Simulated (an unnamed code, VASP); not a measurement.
**InGaAs2: VASP beside the unnamed code**

Wanted: the spread between two codes on one cell, functional and k mesh. The cell is generated by rule, not measured, and may not be a known phase. The cell is taken from a series of runs on this material, whose earlier steps may have relaxed, scaled, displaced or heated it; both programs get it as it stands.

Calculated with the unnamed code; plane waves, with VASP 6.6.1 beside it; relaxation of cell and atoms at LDA.

The structure was built from a prototype and need not be the compound's stable phase.

### 1. Starting point

Symmetry: P-4m2, No. 115, tetragonal system. The conventional cell has a = 4.104 Å, b = 4.104 Å, c = 29.223 Å, α = 90.00°, β = 90.00°, γ = 90.00°. In has 4 As at 2.58 to 2.59 Å nearest. In has 4 As at 2.58 Å nearest. As has 4 In at 2.58 Å nearest. Nearest to As lie 2 Ga at 2.45 Å and 2 In at 2.59 Å. Farther neighbours are not listed.

### 2. The unnamed code: relaxation of cell and atoms, LDA

The unnamed code runs on its PAW soft_1 files.

The relaxed volume is the usual yardstick between codes: its relative difference is about their pressure difference at one cell divided by the bulk modulus.

File input.yaml:

```yaml
crystal:
  lattice:
    - [4.1038732352, 0.0, 0.0]
    - [0.0, 4.1038732352, 0.0]
    - [0.0, 0.0, 29.2225233349]
  atoms:
    - { symbol: In, position: [0.0, 0.0, -0.0145664418] }
    - { symbol: As, position: [0.5, 0.0, 0.0390367285] }
    - { symbol: In, position: [0.5, 0.5, 0.0926765216] }
    - { symbol: As, position: [0.0, 0.5, 0.1463376314] }
    - { symbol: In, position: [0.0, 0.0, 0.2] }
    - { symbol: As, position: [0.5, 0.0, 0.2536623686] }
    - { symbol: In, position: [0.5, 0.5, 0.3073234784] }
    - { symbol: As, position: [0.0, 0.5, 0.3609632715] }
    - { symbol: In, position: [0.0, 0.0, 0.4145664418] }
    - { symbol: As, position: [0.5, 0.0, 0.4685709448] }
    - { symbol: Ga, position: [0.5, 0.5, 0.5145411393] }
    - { symbol: As, position: [0.0, 0.5, 0.5609541057] }
    - { symbol: Ga, position: [0.0, 0.0, 0.6073071078] }
    - { symbol: As, position: [0.5, 0.0, 0.6536647474] }
    - { symbol: Ga, position: [0.5, 0.5, 0.7] }
    - { symbol: As, position: [0.0, 0.5, 0.7463352526] }
    - { symbol: Ga, position: [0.0, 0.0, 0.7926928922] }
    - { symbol: As, position: [0.5, 0.0, 0.8390458943] }
    - { symbol: Ga, position: [0.5, 0.5, 0.8854588607] }
    - { symbol: As, position: [0.0, 0.5, 0.9314290552] }
kpoints:
  mp_grid: { grid: [8, 8, 1] }
hamiltonian:
  xc: lda
  pseudopotentials: { kind: paw, paw: { folder: soft_1 }, xc_functional: pbe }
scf:
  occupations: { method: gaussian, width: 0.02 }
output:
  forces: true
  stress: true
  eigenvalues: true
relax:
  adjacent_minimum: "off"
  f_tol: 0.001
  max_steps: 60
  cell: { stress_tol: 0.01 }
```

Launch:

```
$ dft run input.yaml --threads 8 --pin off --max-ram 20480MiB --backend cpu --events-out ev --progress --plain --runs-dir out
```

Numbers of over 12 decimals in the logs are rounded to 6 here.

Output:

```text
Engine: dft, aarch64-unknown-linux-gnu
Pseudopotentials: kind: paw
Pseudopotential: In, paw, valence charge 13, recommended cutoff 420 eV (normal), soft_1/In.paw
Pseudopotential: As, paw, valence charge 15, recommended cutoff 420 eV (normal), soft_1/As.paw
Pseudopotential: Ga, paw, valence charge 13, recommended cutoff 420 eV (normal), soft_1/Ga.paw
Functional definition: SPW92
  exchange = slater_x
  correlation = pw_c
Crystal: 20 atoms, lattice volume = 492.159 Å³
Basis set: ecut = 420 eV, 9633 PW (Γ)
Bands: 168, of which v1, the nominal top of the filled ones, is band 140 counted from 1 (139 counted from 0)
Symmetry: 8 space group operations
Space group: P-4m2 (ITA 115), of the structure as read, at distance tolerance 7.9e-5 Å
k-points: 15 of 64
Non-local potential: In, projectors of the file, l = 0: 2, l = 1: 2, l = 2: 2, l = 3: 1
Non-local potential: As, projectors of the file, l = 0: 2, l = 1: 2, l = 2: 3, l = 3: 1
Non-local potential: Ga, projectors of the file, l = 0: 2, l = 1: 2, l = 2: 3, l = 3: 1
PAW form: soft (Blöchl's): semilocal exchange-correlation on the pseudo side does not see the compensation charge
PAW frozen core: In, regenerated for the run's functional, and the local potential with it (the file was generated under x = pbe(κ = 0.804, μ = 0.219515), c = pbe(β = 0.066725))
PAW frozen core: As, regenerated for the run's functional, and the local potential with it (the file was generated under x = pbe(κ = 0.804, μ = 0.219515), c = pbe(β = 0.066725))
PAW frozen core: Ga, regenerated for the run's functional, and the local potential with it (the file was generated under x = pbe(κ = 0.804, μ = 0.219515), c = pbe(β = 0.066725))
PAW one-centre angular grid: In, 590 points (default); XC on 64 Gauss nodes
PAW one-centre angular grid: As, 590 points (default); XC on 64 Gauss nodes
PAW one-centre angular grid: Ga, 590 points (default); XC on 64 Gauss nodes
Initial density: superposition of atomic densities (chi_scale 0.1, normalization cell, long waves 18 % of neutral atoms (reshape's long-wave potential 1.18 eV rms, cloud 2.61 Å wide))
Initial wavefunctions: pseudopotential atomic-orbital guess
Functional: x = slater, c = lda
SCF iter   1: F=—  HF=-93564.673917 eV  |F-HF|=—  |Δ(HF+E_count)|=         —  Δρ=3.47e-2  dr2=1.41e1  ethr=3.10e-3  ⟨swp⟩=5.9  Hψ=9781  notcnv=0  defer=42
preconditioner: auto → Kerker (q_TF=auto, 2.484 Å⁻¹)  [metal: Δε(μ)=0.016 eV  Ē_g=14.208 eV  σ=0.020 eV  W_gap=0.41  n_scr=142 (ndim 8)  ℏωp=22.5 eV  f_vac=0.004  D(μ)=7.76/eV (n_scr^D=42)]
SCF iter   2: F=—  HF=-93563.833473 eV  |F-HF|=—  |Δ(HF+E_count)|=   8.40e-1  Δρ=2.16e-2  dr2=9.38e0  ethr=3.10e-3  ⟨swp⟩=2.0  Hψ=2980  notcnv=0  defer=341
preconditioner: auto → Resta (q_TF=auto, 2.484 Å⁻¹)  ε∞=3.5  [insulator: Δε(μ)=0.064 eV  Ē_g=14.228 eV  σ=0.020 eV  W_gap=0.52  n_scr=142 (ndim 8)  ℏωp=22.5 eV  f_vac=0.008  D(μ)=2.01/eV (n_scr^D=6)  ε∞_Penn≈3.5]
SCF iter   3: F=—  HF=-93562.694294 eV  |F-HF|=—  |Δ(HF+E_count)|=    1.14e0  Δρ=5.37e-3  dr2=3.64e-1  ethr=3.10e-3  ⟨swp⟩=3.0  Hψ=4713  notcnv=0  defer=322
SCF iter   4: F=—  HF=-93562.657532 eV  |F-HF|=—  |Δ(HF+E_count)|=   3.68e-2  Δρ=1.81e-3  dr2=2.76e-2  ethr=1.30e-4  ⟨swp⟩=2.3  Hψ=5132  notcnv=0  defer=317
SCF iter   5: F=—  HF=-93562.632356 eV  |F-HF|=—  |Δ(HF+E_count)|=   2.52e-2  Δρ=8.86e-4  dr2=4.89e-3  ethr=9.85e-6  ⟨swp⟩=2.9  Hψ=4450  notcnv=0  defer=317
SCF iter   6: F=—  HF=-93562.631981 eV  |F-HF|=—  |Δ(HF+E_count)|=   3.75e-4  Δρ=3.79e-4  dr2=7.72e-4  ethr=1.75e-6  ⟨swp⟩=2.0  Hψ=3636  notcnv=0  defer=317
SCF iter   7: F=—  HF=-93562.631694 eV  |F-HF|=—  |Δ(HF+E_count)|=   2.87e-4  Δρ=1.23e-4  dr2=8.77e-5  ethr=2.76e-7  ⟨swp⟩=2.0  Hψ=3617  notcnv=0  defer=317
SCF iter   8: F=—  HF=-93562.631730 eV  |F-HF|=—  |Δ(HF+E_count)|=   3.60e-5  Δρ=4.31e-5  dr2=1.10e-5  ethr=3.13e-8  ⟨swp⟩=2.0  Hψ=3798  notcnv=0  defer=317
SCF iter   9: F=—  HF=-93562.631734 eV  |F-HF|=—  |Δ(HF+E_count)|=   4.21e-6  Δρ=1.00e-5  dr2=1.09e-6  ethr=3.93e-9  ⟨swp⟩=2.5  Hψ=3680  notcnv=0  defer=317
SCF iter  10: F=-93562.631735 eV  HF=-93562.631735 eV  |F-HF|=1.00e-8  |Δ(HF+E_count)|=   1.99e-7  Δρ=2.46e-6  dr2=3.36e-8  ethr=3.57e-11  ⟨swp⟩=10.2  Hψ=14108  notcnv=0
SCF 1 converged in 10 iterations: F = -93562.631735 eV  dr2 = 3.36e-8
  greatest PAW one-centre occupation: 0.999 electrons in one spin orbital (limit 2), on the As atom at site 15 (counted from 0), in its partial waves of l = 2
relax step   1: F+E_penalty+E_count = -93562.63173451 eV  Δ(F+E_penalty+E_count) = +0.000e0 eV  max|allowed force component| = 2.145e-4 eV/Å  Δτ_max = 0.0000 Å  P = -0.001 GPa  Ω = 492.159 Å³  (10 SCF iters, dr2 threshold 1.00e-7 eV, accepted)
Initial density: handed on by an earlier stage of this run
Initial wavefunctions: pseudopotential atomic-orbital guess (no wavefunctions were taken with the density)
[...]
atom  11  Ga    -0.00000000     0.00000000     0.00000841
  atom  12  As    -0.00000000     0.00000000     0.00006835
  atom  13  Ga     0.00000000     0.00000000     0.00007823
  atom  14  As    -0.00000000     0.00000000    -0.00006581
  atom  15  Ga    -0.00000000     0.00000000     0.00000000
  atom  16  As     0.00000000     0.00000000     0.00006581
  atom  17  Ga    -0.00000000     0.00000000    -0.00007823
  atom  18  As     0.00000000     0.00000000    -0.00006835
  atom  19  Ga     0.00000000     0.00000000    -0.00000841
  atom  20  As     0.00000000     0.00000000     0.00021799
  max |Σ_I F_I| component: 4.34e-19 eV/Å
--- Stress (GPa, compression-positive) ---
       -0.001462       0.000000       0.000000
        0.000000      -0.001462       0.000000
        0.000000       0.000000      -0.000022
  P = ⅓ Tr σ = -0.0010 GPa (-0.010 kbar)
--- Band table (eV; the first three rows and the last of 15) ---
  k-point 0: bands = [... 136 lower, 7.4142, 7.6814, 7.6996, 7.8355, 7.8355, 8.7672, 8.7737, 9.1102, ... 24 higher]
  k-point 1: bands = [... 136 lower, 7.4066, 7.4120, 7.5383, 7.7890, 8.9170, 9.0260, 9.1206, 9.2095, ... 24 higher]
  k-point 2: bands = [... 136 lower, 7.0653, 7.1341, 7.3529, 7.6398, 8.9894, 9.0418, 9.2628, 9.3504, ... 24 higher]
  k-point 14: bands = [... 136 lower, 5.1621, 5.1911, 5.1911, 5.2319, 9.0971, 9.0971, 9.4691, 9.5455, ... 24 higher]
--- Relaxed structure (1 steps of the walk, 1 accepted, 1 SCFs on fresh bases) ---
  F+E_penalty+E_count = -93562.63173452 eV   max|allowed force component| = 2.180e-4 eV/Å   (the final SCF, on the basis selected at the relaxed cell)
  cell:  # Å, volume = 492.1592 Å³
    - [4.1038732352, 0.0, 0.0]
    - [0.0, 4.1038732352, 0.0]
    - [0.0, 0.0, 29.2225233349]
  atoms:
    - { symbol: In, position: [0.0, 0.0, -0.0145664418] }
    - { symbol: As, position: [0.5, 0.0, 0.0390367285] }
    - { symbol: In, position: [0.5, 0.5, 0.0926765216] }
    - { symbol: As, position: [0.0, 0.5, 0.1463376314] }
    - { symbol: In, position: [0.0, 0.0, 0.2] }
    - { symbol: As, position: [0.5, 0.0, 0.2536623686] }
    - { symbol: In, position: [0.5, 0.5, 0.3073234784] }
    - { symbol: As, position: [0.0, 0.5, 0.360963] }
    - { symbol: In, position: [0.0, 0.0, 0.4145664418] }
    - { symbol: As, position: [0.5, 0.0, 0.4685709448] }
    - { symbol: Ga, position: [0.5, 0.5, 0.5145411393] }
    - { symbol: As, position: [0.0, 0.5, 0.5609541057] }
    - { symbol: Ga, position: [0.0, 0.0, 0.6073071078] }
    - { symbol: As, position: [0.5, 0.0, 0.6536647474] }
    - { symbol: Ga, position: [0.5, 0.5, 0.7] }
    - { symbol: As, position: [0.0, 0.5, 0.7463352526] }
    - { symbol: Ga, position: [0.0, 0.0, 0.7926928922] }
    - { symbol: As, position: [0.5, 0.0, 0.8390458943] }
    - { symbol: Ga, position: [0.5, 0.5, 0.8854588607] }
    - { symbol: As, position: [0.0, 0.5, 0.9314290552] }
```

The job ended after 69 s (8 threads of Arm Neoverse V1, shared host; peak memory 3.4 GiB).

Reading the cycles: dr2 is the Hartree energy of the density residual (eV), the measure of convergence; HF is the Harris–Foulkes estimate of the energy, which meets the free energy F at convergence.

(Part 1 of 2 ends here.)

[Lines on the potential files, build, host, timing and source positions are cut from VASP's logs without a mark.]

[Logs are printed without paths, hosts, clocks, repeated set-up lines and the standing remarks that a program may print on its own settings, such as how far it seeks lower states.]

[Hosts, paths, dates, database ids (printed as entryN), source tags and the programs' standing remarks are cut or masked in the printed files.]
